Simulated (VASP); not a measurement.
These are LDA (Ceperley-Alder, Perdew-Zunger), VASP's LDA PAW potentials (set 64) (plane waves; VASP 6.6.1) values and carry that method's errors.

VASP ran on this input.

### KPOINTS
```
Automatic mesh
0
Gamma
15 15 15
0 0 0
```

File POSCAR:
```
Rb
1.0
 -1.7286848866   1.7286848866   1.7286848866
  1.7286848866  -1.7286848866   1.7286848866
  1.7286848866   1.7286848866  -1.7286848866
Rb
1
direct
  0.0000000000   0.0000000000   0.0000000000
```

### INCAR
```
SYSTEM = Rb
PREC = Accurate
ENCUT = 500
EDIFF = 1E-6
NELM = 100
ALGO = Normal
LREAL = .FALSE.
LASPH = .TRUE.
ISMEAR = 1
SIGMA = 0.1
LMAXMIX = 4
LWAVE = .FALSE.
LCHARG = .FALSE.
IBRION = 2
ISIF = 3
NSW = 40
EDIFFG = -0.02
PSTRESS = 450
```

POTCAR, in this order: Rb_sv (LDA.64 set). Program: vasp_std.

The run wrote:

### OSZICAR
```
       N       E                     dE             d eps       ncg     rms          rms(c)
DAV:   1     0.273324219725E+02    0.27332E+02   -0.49627E+03  1952   0.100E+03
DAV:   2     0.159202751136E+01   -0.25740E+02   -0.25269E+02  2600   0.141E+02
DAV:   3     0.126171855719E+01   -0.33031E+00   -0.32724E+00  2352   0.176E+01
DAV:   4     0.125719500980E+01   -0.45235E-02   -0.44388E-02  3000   0.129E+00
DAV:   5     0.125717656300E+01   -0.18447E-04   -0.18446E-04  2368   0.579E-02    0.643E+00
DAV:   6     0.132527902176E+01    0.68102E-01   -0.10692E-01  2200   0.225E+00    0.370E+00
DAV:   7     0.133858870646E+01    0.13310E-01   -0.96001E-02  2808   0.206E+00    0.677E-01
DAV:   8     0.133872582994E+01    0.13712E-03   -0.46083E-03  2128   0.626E-01    0.527E-02
DAV:   9     0.133878168702E+01    0.55857E-04   -0.26073E-04  2344   0.140E-01    0.261E-02
DAV:  10     0.133878189839E+01    0.21138E-06   -0.34669E-06  2656   0.181E-02
   1 F= 0.71425417E+01 E0= 0.71424012E+01  d E =0.714254E+01
       N       E                     dE             d eps       ncg     rms          rms(c)
DAV:   1    -0.177957385652E+01   -0.31184E+01   -0.11661E+02  2368   0.897E+01    0.164E+01
DAV:   2     0.214303835847E+01    0.39226E+01   -0.55419E+00  2160   0.187E+01    0.681E+00
DAV:   3     0.297578282659E+01    0.83274E+00   -0.46538E+00  2888   0.146E+01    0.562E-01
DAV:   4     0.295797671845E+01   -0.17806E-01   -0.23398E-02  2368   0.170E+00    0.363E-01
DAV:   5     0.294136488714E+01   -0.16612E-01   -0.16940E-02  2104   0.106E+00    0.229E-01
DAV:   6     0.293947030173E+01   -0.18946E-02   -0.32448E-03  2904   0.539E-01    0.115E-01
DAV:   7     0.293956331507E+01    0.93013E-04   -0.22161E-04  2592   0.942E-02    0.185E-02
DAV:   8     0.293956025311E+01   -0.30620E-05   -0.73984E-06  2336   0.381E-02    0.379E-03
DAV:   9     0.293956047397E+01    0.22087E-06   -0.18836E-07  1216   0.349E-03
   2 F= 0.72694303E+01 E0= 0.72697692E+01  d E =0.126889E+00
       N       E                     dE             d eps       ncg     rms          rms(c)
DAV:   1     0.613385317985E+00   -0.23262E+01   -0.31276E+01  2224   0.437E+01    0.845E+00
DAV:   2     0.164275065864E+01    0.10294E+01   -0.25171E+00  2176   0.136E+01    0.438E+00
DAV:   3     0.191237482978E+01    0.26962E+00   -0.16532E+00  2800   0.868E+00    0.820E-01
DAV:   4     0.191226572867E+01   -0.10910E-03   -0.12270E-02  1984   0.113E+00    0.751E-01
DAV:   5     0.191378723126E+01    0.15215E-02   -0.61151E-02  2704   0.281E+00    0.754E-01
DAV:   6     0.190328082034E+01   -0.10506E-01   -0.82179E-03  2848   0.103E+00    0.201E-01
DAV:   7     0.190250672079E+01   -0.77410E-03   -0.77475E-04  2840   0.301E-01    0.423E-02
DAV:   8     0.190247219325E+01   -0.34528E-04   -0.73774E-05  2848   0.913E-02    0.101E-03
DAV:   9     0.190247220869E+01    0.15442E-07   -0.11624E-07  1232   0.374E-03
   3 F= 0.70143901E+01 E0= 0.70147440E+01  d E =-.128152E+00
       N       E                     dE             d eps       ncg     rms          rms(c)
DAV:   1     0.191829177366E+01    0.15820E-01   -0.12872E-02  2216   0.894E-01    0.156E-01
DAV:   2     0.191874142604E+01    0.44965E-03   -0.94751E-04  2168   0.268E-01    0.691E-02
DAV:   3     0.191884900244E+01    0.10758E-03   -0.56018E-04  2784   0.161E-01    0.956E-03
DAV:   4     0.191884734612E+01   -0.16563E-05   -0.38522E-06  1896   0.211E-02    0.836E-03
DAV:   5     0.191884660447E+01   -0.74165E-06   -0.93036E-08  1032   0.374E-03
   4 F= 0.70142498E+01 E0= 0.70145970E+01  d E =-.128292E+00
```

OUTCAR:
```
------------------------ aborting loop because EDIFF is reached ----------------------------------------
  FORCE on cell =-STRESS in cart. coord.  units (eV):
  Direction    XX          YY          ZZ          XY          YZ          ZX
  --------------------------------------------------------------------------------------
  Total        5.0833308      5.0833308      5.0833308     -0.0000000      0.0000000      0.0000000
  in kB      448.9338247    448.9338247    448.9338247     -0.0000000      0.0000000      0.0000000
  external PRESSURE =      -1.0661753 kB  Pullay stress =     450.0000000 kB
  volume of cell :       18.14
      direct lattice vectors                 reciprocal lattice vectors
    -1.655282835  1.655282835  1.655282835     0.000000000  0.302063182  0.302063182
     1.655282835 -1.655282835  1.655282835     0.302063182  0.000000000  0.302063182
     1.655282835  1.655282835 -1.655282835     0.302063182  0.302063182  0.000000000
 POSITION                                       TOTAL-FORCE (eV/Angst)
 -----------------------------------------------------------------------------------
      1.65528      1.65528      1.65528         0.000000      0.000000     -0.000000
 -----------------------------------------------------------------------------------
    total drift:                               -0.000000     -0.000000      0.000000
  FREE ENERGIE OF THE ION-ELECTRON SYSTEM (eV)
  ---------------------------------------------------
  free  energy   TOTEN  =         1.9188466045 eV

  energy  without entropy=        1.9198882242  energy(sigma->0) =        1.91919381
  enthalpy is  TOTEN    =         7.0142498218 eV   P V=        5.0954032173

 reached required accuracy - stopping structural energy minimisation
```
(Selected blocks of OUTCAR.)

**CONTCAR**
```
Rb
   1.00000000000000
    -1.6552828346283999    1.6552828346283999    1.6552828346283999
     1.6552828346283999   -1.6552828346283999    1.6552828346283999
     1.6552828346283999    1.6552828346283999   -1.6552828346283999
  Rb
     1
Direct
     1.0000000000000000    1.0000000000000000    1.0000000000000000
```

Energy and stress use the plane-wave basis of the starting cell.

The crystal is elemental Rb, held in the bcc structure. This run relaxes it under an external pressure of 45 GPa, where bcc is hypothetical: real rubidium changes to other structures well below this pressure. Symmetry was kept, so distortions that lower it aren't found.
